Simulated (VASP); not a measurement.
VASP runs on MnAs (space group P6_3/mmc) share one base input (LDA (Ceperley-Alder, Perdew-Zunger), plane waves, VASP's LDA PAW potentials (set 64)) and change the settings named in each case.

### KPOINTS
```
Regular mesh
0
G
8 8 5
```

**POSCAR**
```
MnAs
1
    3.8100630000     0.0000000000     0.0000000000
   -1.9050310000     3.2996110000     0.0000000000
    0.0000000000     0.0000000000     5.8116910000
Mn As
2 2
Direct
  0.0000000000   0.0000000000   0.0000000000
  0.0000000000   0.0000000000   0.5000000000
  0.6666670000   0.3333330000   0.7500000000
  0.3333330000   0.6666670000   0.2500000000
```

**INCAR**
```
SYSTEM  =  MnAs
PREC  =  Accurate; ENCUT  =  300; LREAL  =  F
LASPH  =  T
EDIFF  =  1E-6; NELM  =  100; ALGO  =  Normal
LMAXMIX  =  4
ISMEAR  =  -1; SIGMA  =  0.136
ISPIN  =  2
ISIF  =  2
LWAVE  =  F; LCHARG  =  F; LORBIT  =  11
```

POTCAR, in this order: Mn_pv As (LDA.64 set). Program: vasp_std. The INCAR's line for the spin-polarised start is left out here.

```tsv
change	E(σ→0) (eV/atom)	pressure (GPa)	moment (μB)	−TS (eV)
base run	-7.6188	-17.11	6.27	-0.1852
SIGMA = 0.8	[?]	[?]	[?]	[?]
GGA = PS, IVDW = 12, POTCAR Mn_pv As (PBE.64 set)	[?]	[?]	[?]	[?]
GGA_COMPAT = .FALSE., ISPIN removed, LNONCOLLINEAR = .TRUE., LSORBIT = .TRUE., another spin-polarised start, program vasp_ncl	-7.6331	-17.10	-	-0.1856
KPOINTS 8×8×5 Γ-centred mesh shifted by (0, 0, 0.5)	-7.6203	-17.10	6.27	-0.1781
GGA_COMPAT = .FALSE., ISPIN removed, LNONCOLLINEAR = .TRUE., another spin-polarised start, program vasp_ncl	-7.6191	-17.09	-	-0.1852
ENCUT = 390	-7.6156	-17.32	6.27	-0.1853
```

Question: Some entries are withheld; supply them.

Answer: 
- SIGMA = 0.8, E(σ→0) (eV/atom): -7.5571
- SIGMA = 0.8, pressure (GPa): -16.97
- SIGMA = 0.8, moment (μB): 0.00
- SIGMA = 0.8, −TS (eV): -9.8597
- GGA = PS, IVDW = 12, POTCAR Mn_pv As (PBE.64 set), E(σ→0) (eV/atom): -7.7947
- GGA = PS, IVDW = 12, POTCAR Mn_pv As (PBE.64 set), pressure (GPa): -14.51
- GGA = PS, IVDW = 12, POTCAR Mn_pv As (PBE.64 set), moment (μB): 6.71
- GGA = PS, IVDW = 12, POTCAR Mn_pv As (PBE.64 set), −TS (eV): -0.1519

Energies of different potentials or functionals have different zeros.  The run has a spin-polarised start. The base run ends ferromagnetic. Other spin orders were not tried in this run. The moment and −TS are per four-atom cell.

The structure comes from a computed database's MnAs entry; how it stands against other phases isn't given here. The cell was not relaxed at this level, its lattice was scaled by up to 2.5 %.
